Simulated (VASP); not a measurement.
All values below come from r2SCAN meta-GGA, VASP's PBE PAW potentials (set 64) (plane waves; VASP 6.6.1).

Input for VASP

### INCAR
```
SYSTEM = Cr
PREC = Accurate; ENCUT = 400; LREAL = .FALSE.
LASPH = .TRUE.
EDIFF = 1E-6; NELM = 100; ALGO = Normal
LMAXMIX = 4; LMIXTAU = .TRUE.
ISMEAR = 1; SIGMA = 0.1
METAGGA = R2SCAN
MAGMOM = 1.5 1.5
ISPIN = 2
IBRION = 2; NSW = 60; ISIF = 3
EDIFFG = -0.01
LWAVE = .FALSE.; LCHARG = .FALSE.; LORBIT = 10
```

### KPOINTS
```
Automatic mesh
0
Gamma
11 11 11
0 0 0
```

### POSCAR
```
Cr
1
    2.8800000000     0.0000000000     0.0000000000
    0.0000000000     2.8800000000     0.0000000000
    0.0000000000     0.0000000000     2.8800000000
Cr
2
Direct
  0.0000000000   0.0000000000   0.0000000000
  0.5000000000   0.5000000000   0.5000000000
```

POTCAR, in this order: Cr_pv (PBE.64 set). Program: vasp_std.

The run wrote:

**OSZICAR**
```
       N       E                     dE             d eps       ncg     rms          rms(c)
DAV:   1     0.197293543042E+03    0.19729E+03   -0.12228E+04  4048   0.137E+03
DAV:   2    -0.295568745573E+02   -0.22685E+03   -0.22297E+03  4114   0.427E+02
DAV:   3    -0.371775790648E+02   -0.76207E+01   -0.74375E+01  4266   0.919E+01
DAV:   4    -0.373699115210E+02   -0.19233E+00   -0.19197E+00  6020   0.121E+01
DAV:   5    -0.373742231599E+02   -0.43116E-02   -0.43043E-02  5002   0.127E+00    0.234E+01
DAV:   6    -0.294973383988E+02    0.78769E+01   -0.32745E+01  4170   0.702E+01    0.652E+00
DAV:   7    -0.294743714128E+02    0.22967E-01   -0.17595E+00  4310   0.143E+01    0.370E+00
DAV:   8    -0.295437366884E+02   -0.69365E-01   -0.16546E-01  6116   0.272E+00    0.325E+00
DAV:   9    -0.295668387372E+02   -0.23102E-01   -0.46323E-02  5860   0.150E+00    0.210E+00
DAV:  10    -0.295693031109E+02   -0.24644E-02   -0.30488E-02  4358   0.171E+00    0.751E-01
DAV:  11    -0.295702022626E+02   -0.89915E-03   -0.13002E-02  4498   0.118E+00    0.163E-01
DAV:  12    -0.295704496272E+02   -0.24736E-03   -0.39829E-04  5780   0.158E-01    0.436E-02
DAV:  13    -0.295704645002E+02   -0.14873E-04   -0.45617E-05  5076   0.555E-02    0.204E-02
DAV:  14    -0.295704615770E+02    0.29232E-05   -0.30817E-05  4364   0.428E-02    0.137E-02
DAV:  15    -0.295704700615E+02   -0.84845E-05   -0.37801E-06  4272   0.212E-02    0.108E-02
DAV:  16    -0.295704704864E+02   -0.42492E-06   -0.12535E-07  2442   0.344E-03
   1 F= -.29570470E+02 E0= -.29569900E+02  d E =-.295705E+02  mag=     0.0000
       N       E                     dE             d eps       ncg     rms          rms(c)
DAV:   1    -0.374784782638E+02   -0.79080E+01   -0.18104E+02  4132   0.174E+02    0.313E+01
DAV:   2    -0.293788981988E+02    0.80996E+01   -0.35240E+01  4208   0.711E+01    0.712E+00
DAV:   3    -0.294333362013E+02   -0.54438E-01   -0.67241E-01  4556   0.815E+00    0.436E+00
DAV:   4    -0.292342208635E+02    0.19912E+00   -0.60591E-01  4544   0.621E+00    0.211E+00
DAV:   5    -0.291474700171E+02    0.86751E-01   -0.91339E-01  4098   0.961E+00    0.169E+00
DAV:   6    -0.293506835369E+02   -0.20321E+00   -0.61659E-01  4128   0.806E+00    0.989E-01
DAV:   7    -0.294008329272E+02   -0.50149E-01   -0.68767E-02  4116   0.302E+00    0.249E-01
DAV:   8    -0.294152317054E+02   -0.14399E-01   -0.52401E-03  4686   0.785E-01    0.962E-02
DAV:   9    -0.294154987443E+02   -0.26704E-03   -0.36802E-04  5640   0.145E-01    0.897E-02
DAV:  10    -0.294153774931E+02    0.12125E-03   -0.94451E-05  4602   0.107E-01    0.560E-02
DAV:  11    -0.294155007753E+02   -0.12328E-03   -0.99411E-05  4238   0.119E-01    0.111E-02
DAV:  12    -0.294155335345E+02   -0.32759E-04   -0.12738E-05  4358   0.436E-02    0.117E-02
DAV:  13    -0.294155317063E+02    0.18282E-05   -0.13315E-06  2462   0.153E-02    0.275E-03
DAV:  14    -0.294155328338E+02   -0.11275E-05   -0.79827E-07  2304   0.110E-02    0.254E-03
DAV:  15    -0.294155317216E+02    0.11122E-05   -0.85081E-08  2268   0.400E-03    0.932E-04
DAV:  16    -0.294155318821E+02   -0.16054E-06   -0.24016E-08  2256   0.160E-03
   2 F= -.29415532E+02 E0= -.29415407E+02  d E =0.154939E+00  mag=     0.0000
       N       E                     dE             d eps       ncg     rms          rms(c)
DAV:   1    -0.334697900576E+02   -0.40543E+01   -0.89738E+01  4280   0.135E+02    0.264E+01
DAV:   2    -0.295942792527E+02    0.38755E+01   -0.25687E+01  4412   0.483E+01    0.509E+00
DAV:   3    -0.296275565215E+02   -0.33277E-01   -0.37778E-01  4350   0.613E+00    0.398E+00
DAV:   4    -0.296216528875E+02    0.59036E-02   -0.68130E-02  5124   0.185E+00    0.358E+00
DAV:   5    -0.296271161624E+02   -0.54633E-02   -0.32654E-02  5064   0.216E+00    0.930E-01
DAV:   6    -0.296278888391E+02   -0.77268E-03   -0.45464E-03  5078   0.826E-01    0.330E-01
DAV:   7    -0.296302827480E+02   -0.23939E-02   -0.22413E-03  4458   0.424E-01    0.134E-01
DAV:   8    -0.296305810165E+02   -0.29827E-03   -0.38487E-04  4374   0.189E-01    0.235E-02
DAV:   9    -0.296305527975E+02    0.28219E-04   -0.42651E-05  4858   0.628E-02    0.345E-02
DAV:  10    -0.296305874562E+02   -0.34659E-04   -0.20868E-05  4224   0.427E-02    0.530E-03
DAV:  11    -0.296305884856E+02   -0.10294E-05   -0.14438E-06  3232   0.117E-02    0.124E-03
DAV:  12    -0.296305885933E+02   -0.10764E-06   -0.18059E-07  2276   0.572E-03
   3 F= -.29630589E+02 E0= -.29630300E+02  d E =-.601181E-01  mag=     0.0000
       N       E                     dE             d eps       ncg     rms          rms(c)
DAV:   1    -0.296314924859E+02   -0.90400E-03   -0.19413E-02  4226   0.189E+00    0.269E-01
DAV:   2    -0.296306506238E+02    0.84186E-03   -0.51835E-03  4328   0.729E-01    0.448E-02
DAV:   3    -0.296306586364E+02   -0.80125E-05   -0.47932E-05  4404   0.745E-02    0.245E-02
DAV:   4    -0.296306475813E+02    0.11055E-04   -0.37668E-05  5080   0.471E-02    0.281E-02
DAV:   5    -0.296305981334E+02    0.49448E-04   -0.89798E-05  4264   0.891E-02    0.162E-02
DAV:   6    -0.296306514846E+02   -0.53351E-04   -0.41643E-05  4294   0.613E-02    0.740E-03
DAV:   7    -0.296306534689E+02   -0.19843E-05   -0.18907E-06  3350   0.139E-02    0.918E-04
DAV:   8    -0.296306535729E+02   -0.10398E-06   -0.92649E-08  2290   0.341E-03
   4 F= -.29630654E+02 E0= -.29630373E+02  d E =-.601831E-01  mag=     0.0000
```

### OUTCAR
```
------------------------ aborting loop because EDIFF is reached ----------------------------------------
  FORCE on cell =-STRESS in cart. coord.  units (eV):
  Direction    XX          YY          ZZ          XY          YZ          ZX
  --------------------------------------------------------------------------------------
  Total       -0.0109066     -0.0109066     -0.0109066      0.0000000      0.0000000     -0.0000000
  in kB       -0.7735153     -0.7735153     -0.7735153      0.0000000      0.0000000     -0.0000000
  external PRESSURE =      -0.7735153 kB  Pullay stress =       0.0000000 kB
  volume of cell :       22.59
      direct lattice vectors                 reciprocal lattice vectors
     2.826901934 -0.000000000  0.000000000     0.353744142 -0.000000000  0.000000000
     0.000000000  2.826901934  0.000000000     0.000000000  0.353744142  0.000000000
    -0.000000000  0.000000000  2.826901934    -0.000000000 -0.000000000  0.353744142
 POSITION                                       TOTAL-FORCE (eV/Angst)
 -----------------------------------------------------------------------------------
      0.00000      0.00000      0.00000        -0.000000     -0.000000     -0.000000
      1.41345      1.41345      1.41345         0.000000      0.000000      0.000000
 -----------------------------------------------------------------------------------
    total drift:                               -0.000000      0.000000     -0.000000
  FREE ENERGIE OF THE ION-ELECTRON SYSTEM (eV)
  ---------------------------------------------------
  free  energy   TOTEN  =       -29.6306535729 eV

  energy  without entropy=      -29.6298120057  energy(sigma->0) =      -29.63037305

 total charge

# of ion       s       p       d       tot
------------------------------------------
    1        0.691   6.437   4.200  11.327
    2        0.691   6.437   4.200  11.327
--------------------------------------------------
tot          1.381  12.873   8.400  22.655

 magnetization (x)

# of ion       s       p       d       tot
------------------------------------------
    1        0.000  -0.000  -0.000   0.000
    2        0.000  -0.000  -0.000   0.000
--------------------------------------------------
tot          0.000  -0.000  -0.000   0.000

 reached required accuracy - stopping structural energy minimisation
```
(Selected blocks of OUTCAR.)

CONTCAR:
```
Cr
   1.00000000000000
     2.8269019340924557   -0.0000000000000000    0.0000000000000000
     0.0000000000000000    2.8269019340924557    0.0000000000000000
    -0.0000000000000000    0.0000000000000000    2.8269019340924557
  Cr
     2
Direct
     0.0000000000000000    0.0000000000000000    0.0000000000000000
     0.5000000000000000    0.5000000000000000    0.5000000000000000
```

Energy and stress use the plane-wave basis of the starting cell. The moments were started parallel, and other spin orders were not tried in this run.

The crystal is bcc Cr in a two-atom cell. Its moments fell to zero, so the relaxed cell and energy are those of the nonmagnetic state, not of chromium's antiferromagnetic order. This run relaxes it. Symmetry was kept, so distortions that lower it aren't found.
